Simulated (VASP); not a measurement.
OSZICAR of a VASP run on SmPd₃ (space group Pm-3m):

**OSZICAR**
```
       N       E                     dE             d eps       ncg     rms          rms(c)
DAV:   1     0.235502296197E+03    0.23550E+03   -0.14560E+04  5314   0.219E+03
DAV:   2     0.318197742350E+01   -0.23232E+03   -0.20314E+03  4994   0.316E+02
DAV:   3    -0.273083032550E+02   -0.30490E+02   -0.28562E+02  5070   0.102E+02
DAV:   4    -0.299934997332E+02   -0.26852E+01   -0.25705E+01  7428   0.287E+01
DAV:   5    -0.301071258936E+02   -0.11363E+00   -0.11177E+00  6972   0.573E+00    0.543E+01
DAV:   6    -0.358843651414E+02   -0.57772E+01   -0.31044E+01  5570   0.768E+01    0.112E+02
DAV:   7    -0.309531290424E+02    0.49312E+01   -0.59226E+00  6458   0.823E+01    0.427E+01
DAV:   8    -0.425157780910E+02   -0.11563E+02   -0.60896E+01  6240   0.166E+02    0.883E+01
DAV:   9    -0.328085151025E+02    0.97073E+01   -0.10667E+01  6712   0.236E+01    0.278E+01
DAV:  10    -0.302652339010E+02    0.25433E+01   -0.46112E+00  6522   0.230E+01    0.131E+01
DAV:  11    -0.299411479475E+02    0.32409E+00   -0.77955E-01  7646   0.812E+00    0.118E+01
DAV:  12    -0.297717587729E+02    0.16939E+00   -0.21879E-01  7588   0.854E+00    0.607E+00
DAV:  13    -0.298069356320E+02   -0.35177E-01   -0.10583E-01  6910   0.439E+00    0.818E+00
DAV:  14    -0.298102957433E+02   -0.33601E-02   -0.17182E-02  6912   0.111E+00    0.769E+00
DAV:  15    -0.297895486084E+02    0.20747E-01   -0.16068E-02  6172   0.307E+00    0.504E+00
DAV:  16    -0.297932818812E+02   -0.37333E-02   -0.81877E-03  7384   0.849E-01    0.418E+00
DAV:  17    -0.297961796873E+02   -0.28978E-02   -0.25266E-03  6800   0.927E-01    0.431E+00
DAV:  18    -0.297965102109E+02   -0.33052E-03   -0.71821E-04  6688   0.195E-01    0.423E+00
DAV:  19    -0.297957745232E+02    0.73569E-03   -0.22411E-04  6842   0.309E-01    0.411E+00
DAV:  20    -0.297972396630E+02   -0.14651E-02   -0.97507E-04  6190   0.738E-01    0.453E+00
DAV:  21    -0.297968610376E+02    0.37863E-03   -0.99823E-05  6656   0.174E-01    0.432E+00
DAV:  22    -0.297929303614E+02    0.39307E-02   -0.62093E-03  6570   0.173E+00    0.344E+00
DAV:  23    -0.297911234831E+02    0.18069E-02   -0.14727E-03  7300   0.289E-01    0.365E+00
DAV:  24    -0.297936686378E+02   -0.25452E-02   -0.20646E-03  6434   0.117E+00    0.390E+00
DAV:  25    -0.297936710073E+02   -0.23695E-05   -0.10325E-03  6144   0.760E-01    0.325E+00
DAV:  26    -0.297929570060E+02    0.71400E-03   -0.70255E-04  5960   0.665E-01    0.353E+00
DAV:  27    -0.297932959580E+02   -0.33895E-03   -0.11780E-04  7270   0.882E-02    0.348E+00
DAV:  28    -0.297919780547E+02    0.13179E-02   -0.70193E-05  6912   0.112E-01    0.333E+00
DAV:  29    -0.297920471027E+02   -0.69048E-04   -0.18730E-05  6800   0.346E-02    0.328E+00
DAV:  30    -0.297938192316E+02   -0.17721E-02   -0.24329E-04  6228   0.183E-01    0.309E+00
DAV:  31    -0.297944563080E+02   -0.63708E-03   -0.15952E-03  6528   0.912E-01    0.251E+00
DAV:  32    -0.297952344730E+02   -0.77817E-03   -0.76095E-04  7580   0.463E-01    0.189E+00
DAV:  33    -0.297957541251E+02   -0.51965E-03   -0.60430E-04  6904   0.495E-01    0.900E-01
DAV:  34    -0.297959788777E+02   -0.22475E-03   -0.43572E-04  8126   0.261E-01    0.463E-01
DAV:  35    -0.297960641739E+02   -0.85296E-04   -0.10516E-04  7926   0.117E-01    0.350E-01
DAV:  36    -0.297960839818E+02   -0.19808E-04   -0.41967E-05  7050   0.906E-02    0.280E-01
DAV:  37    -0.297960964827E+02   -0.12501E-04   -0.18255E-05  6948   0.581E-02    0.382E-01
DAV:  38    -0.297961163703E+02   -0.19888E-04   -0.30166E-05  6462   0.105E-01    0.226E-01
DAV:  39    -0.297961187574E+02   -0.23871E-05   -0.12530E-05  7128   0.360E-02    0.178E-01
DAV:  40    -0.297961275250E+02   -0.87676E-05   -0.37374E-06  3888   0.309E-02    0.150E-01
DAV:  41    -0.297961387064E+02   -0.11181E-04   -0.84759E-06  4878   0.469E-02    0.101E-01
DAV:  42    -0.297961460949E+02   -0.73885E-05   -0.67604E-06  5082   0.385E-02    0.638E-02
DAV:  43    -0.297961499296E+02   -0.38347E-05   -0.26347E-06  3976   0.176E-02    0.579E-02
DAV:  44    -0.297961524795E+02   -0.25499E-05   -0.24262E-06  3542   0.125E-02    0.559E-02
DAV:  45    -0.297961588550E+02   -0.63755E-05   -0.65480E-06  4164   0.358E-02    0.484E-02
DAV:  46    -0.297961622172E+02   -0.33623E-05   -0.29326E-06  4346   0.211E-02    0.521E-02
DAV:  47    -0.297961636450E+02   -0.14277E-05   -0.14101E-06  3512   0.114E-02    0.583E-02
DAV:  48    -0.297961665350E+02   -0.28901E-05   -0.33787E-06  3404   0.236E-02    0.462E-02
DAV:  49    -0.297961684275E+02   -0.18924E-05   -0.68227E-06  4482   0.362E-02    0.245E-02
DAV:  50    -0.297961704800E+02   -0.20526E-05   -0.42680E-06  4328   0.257E-02    0.176E-02
DAV:  51    -0.297961722087E+02   -0.17287E-05   -0.22225E-06  3580   0.150E-02    0.164E-02
DAV:  52    -0.297961733152E+02   -0.11065E-05   -0.14208E-06  3236   0.924E-03    0.153E-02
DAV:  53    -0.297961736484E+02   -0.33327E-06   -0.12130E-06  2996   0.139E-02
   1 F= -.29796174E+02 E0= -.29752385E+02  d E =-.875772E-01  mag=     5.2963
```

Question: Which electronic solver shows in the log?

Answer: It is blocked Davidson (ALGO = Normal, or the opening steps of other solvers). The INCAR had ALGO = Normal.

Question: How was spin treated?

Answer: Collinear spin (ISPIN = 2): the summary line carries one mag value, 5.30 μB in the cell.

Question: Can the final energy be trusted as converged?

Answer: The run converged. It stopped with EDIFF = 1E-6, NELM = 100 (PBEsol GGA, plane waves, VASP's PBE PAW potentials (set 64)).

The structure comes from a measured SmPd3 entry of the Crystallography Open Database, whose conditions weren't checked. The cell was scaled from that entry's (to a = 4.012 Å here) and not relaxed at this level, so the energy and moment are not those of the measured or equilibrium cell.
